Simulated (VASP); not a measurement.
OSZICAR of a VASP run on B:

**OSZICAR**
```
       N       E                     dE             d eps       ncg     rms           ort
SDA:   1    -0.759235987045E+00   -0.75924E+00    0.00000E+00     6   0.185E-01   0.000E+00
SDA:   2    -0.842443475013E+00   -0.83207E-01   -0.82887E-01     6   0.259E+00  -0.534E-01
CGA:   3    -0.119873789661E+01   -0.35629E+00   -0.37356E+00     6   0.115E+00  -0.134E-01
CGA:   4    -0.123781721315E+01   -0.39079E-01   -0.39043E-01     6   0.453E-01   0.912E-03
CGA:   5    -0.125217312630E+01   -0.14356E-01   -0.14371E-01     6   0.125E-01   0.791E-03
CGA:   6    -0.125595294295E+01   -0.37798E-02   -0.37944E-02     6   0.314E-02   0.408E-03
CGA:   7    -0.125691330344E+01   -0.96036E-03   -0.96745E-03     6   0.831E-03   0.280E-03
CGA:   8    -0.125717588145E+01   -0.26258E-03   -0.26581E-03     6   0.261E-03   0.121E-03
CGA:   9    -0.125726933982E+01   -0.93458E-04   -0.93708E-04     6   0.101E-03   0.551E-04
CGA:  10    -0.125731422497E+01   -0.44885E-04   -0.43945E-04     6   0.435E-04   0.753E-05
SDA:  11    -0.125733443799E+01   -0.20213E-04   -0.32671E-04     6   0.608E-04  -0.274E-04
CGA:  12    -0.125736270481E+01   -0.28267E-04   -0.31126E-04     6   0.317E-04  -0.109E-04
CGA:  13    -0.125737603639E+01   -0.13332E-04   -0.12793E-04     6   0.206E-04   0.113E-05
CGA:  14    -0.125739026274E+01   -0.14226E-04   -0.16437E-04     6   0.296E-04  -0.497E-05
CGA:  15    -0.125740498161E+01   -0.14719E-04   -0.15340E-04     6   0.274E-04  -0.658E-09
CGA:  16    -0.125741727703E+01   -0.12295E-04   -0.12298E-04     6   0.140E-04   0.289E-05
CGA:  17    -0.125742456794E+01   -0.72909E-05   -0.74388E-05     6   0.669E-05  -0.387E-06
CGA:  18    -0.125742767347E+01   -0.31055E-05   -0.32973E-05     6   0.294E-05  -0.102E-05
CGA:  19    -0.125742858190E+01   -0.90843E-06   -0.77824E-06     6   0.771E-06   0.186E-07
   1 F= -.12574286E+01 E0= -.12574286E+01  d E =-.148344E-14  mag=     1.0000
```

### Question
Which electronic solver shows in the log?

### Answer
It is steepest descent (the opening step of the all-band solvers) and then all-band conjugate gradients (ALGO = All or Conjugate). The INCAR had ALGO = All.

### Question
How was spin treated?

### Answer
Collinear spin (ISPIN = 2): the summary line carries one mag value, 1.00 μB in the cell.

### Question
Can the final energy be trusted as converged?

### Answer
The calculation finished and met its thresholds. It stopped with EDIFF = 1E-6, NELM = 200 (SCAN meta-GGA, plane waves, VASP's PBE PAW potentials (set 64)). The atom may not be in its lowest state.

The cell is a free atom in a box. The total moment is imposed (NUPDOWN = 1) and is that of boron's doublet ground state (2s²2p¹), so any doubt is about the orbital state that the solver found, not the spin.
